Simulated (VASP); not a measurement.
Method: PBE GGA, VASP's PBE PAW potentials (set 64) (plane waves; VASP).

VASP input:

File POSCAR:
```
CsI
4.665210
  1.0000000000   0.0000000000   0.0000000000
  0.0000000000   1.0000000000   0.0000000000
  0.0000000000   0.0000000000   1.0000000000
Cs I
1 1
direct
 -0.0021680000  -0.0036730000  -0.0002980000
  0.5021680000   0.5036730000   0.5002980000
```

### INCAR
```
# general
SYSTEM  = CsI
PREC    = Accurate
ENCUT   = 300
LREAL   = F
LASPH   = T

# electronic loop
EDIFF   = 1E-6
NELM    = 100
ALGO    = Normal
LMAXMIX = 4

# smearing
ISMEAR  = -1
SIGMA   = 0.05

# functional
GGA     = PE

# ions
ISIF    = 2

# output
LWAVE   = F
LCHARG  = F
```

**KPOINTS**
```
Automatic mesh
0
Gamma
5 5 5
0 0 0
```

POTCAR, in this order: Cs_sv I (PBE.64 set). Program: vasp_std.

Output of the run:

### OUTCAR
```
 ion  position               nearest neighbor table
   1  0.998  0.996  1.000-
   2  0.502  0.504  0.500-
  LATTYP: Found a simple cubic cell.
 ALAT       =     4.6652100000
 Subroutine PRICEL returns:
 Original cell was already a primitive cell.
 Subroutine GETGRP returns: Found  1 space group operations
The static configuration has the point symmetry C_1 .
The dynamic configuration has the point symmetry C_1 .
 Subroutine INISYM returns: Found  1 space group operations
 Subroutine IBZKPT returns following result:
 Found     63 irreducible k-points:

 Following reciprocal coordinates:
            Coordinates               Weight
  0.000000  0.000000  0.000000      1.000000
  0.200000  0.000000  0.000000      2.000000
  0.000000  0.200000  0.000000      2.000000
  0.000000  0.000000  0.200000      2.000000
  0.400000  0.000000  0.000000      2.000000
  0.000000  0.400000  0.000000      2.000000
  0.000000  0.000000  0.400000      2.000000
  0.200000  0.200000  0.000000      2.000000
  0.000000  0.200000  0.200000      2.000000
...
```

OSZICAR:
```
       N       E                     dE             d eps       ncg     rms          rms(c)
DAV:   1     0.746579754462E+02    0.74658E+02   -0.45236E+03  1512   0.715E+02
DAV:   2    -0.618838808625E-01   -0.74720E+02   -0.71171E+02  2280   0.142E+02
DAV:   3    -0.552758437326E+01   -0.54657E+01   -0.54548E+01  1928   0.441E+01
DAV:   4    -0.559562751738E+01   -0.68043E-01   -0.68031E-01  1824   0.635E+00
DAV:   5    -0.559645904858E+01   -0.83153E-03   -0.83151E-03  1936   0.678E-01    0.155E+00
DAV:   6    -0.546617406938E+01    0.13028E+00   -0.17568E-01  1680   0.192E+00    0.119E+00
DAV:   7    -0.543849020829E+01    0.27684E-01   -0.14735E-01  1740   0.182E+00    0.612E-01
DAV:   8    -0.544222088987E+01   -0.37307E-02   -0.10598E-02  1744   0.652E-01    0.721E-02
DAV:   9    -0.544264465362E+01   -0.42376E-03   -0.11726E-03  1796   0.211E-01    0.789E-02
DAV:  10    -0.544273039010E+01   -0.85736E-04   -0.11574E-04  1796   0.775E-02    0.132E-02
DAV:  11    -0.544272820854E+01    0.21816E-05   -0.29484E-05  1888   0.268E-02    0.545E-03
DAV:  12    -0.544272897749E+01   -0.76895E-06   -0.35384E-06  1740   0.129E-02
   1 F= -.54427290E+01 E0= -.54427290E+01  d E =-.570298E-10
```

**OUTCAR**
```
------------------------ aborting loop because EDIFF is reached ----------------------------------------
  FORCE on cell =-STRESS in cart. coord.  units (eV):
  Direction    XX          YY          ZZ          XY          YZ          ZX
  --------------------------------------------------------------------------------------
  Total        0.0086874      0.0085051      0.0087916      0.0023308      0.0003172      0.0001872
  in kB        0.1370843      0.1342070      0.1387286      0.0367788      0.0050059      0.0029540
  external PRESSURE =       0.1366733 kB  Pullay stress =       0.0000000 kB
  volume of cell :      101.53
      direct lattice vectors                 reciprocal lattice vectors
     4.665210000  0.000000000  0.000000000     0.214352623  0.000000000  0.000000000
     0.000000000  4.665210000  0.000000000     0.000000000  0.214352623  0.000000000
     0.000000000  0.000000000  4.665210000     0.000000000  0.000000000  0.214352623
 POSITION                                       TOTAL-FORCE (eV/Angst)
 -----------------------------------------------------------------------------------
      4.65510      4.64807      4.66382         0.010627      0.017989      0.001467
      2.34272      2.34974      2.33400        -0.010627     -0.017989     -0.001467
 -----------------------------------------------------------------------------------
    total drift:                                0.000058      0.000012      0.000009
  FREE ENERGIE OF THE ION-ELECTRON SYSTEM (eV)
  ---------------------------------------------------
  free  energy   TOTEN  =        -5.4427289775 eV

  energy  without entropy=       -5.4427289774  energy(sigma->0) =       -5.44272898
```
(Selected blocks of OUTCAR.)

At this cut-off the stress carries a Pulay error, which pulls relaxed volumes low.

The structure comes from a computed database's CsI entry; how it stands against other phases isn't given here. The cell was not relaxed at this level, atoms are displaced from their ideal sites.
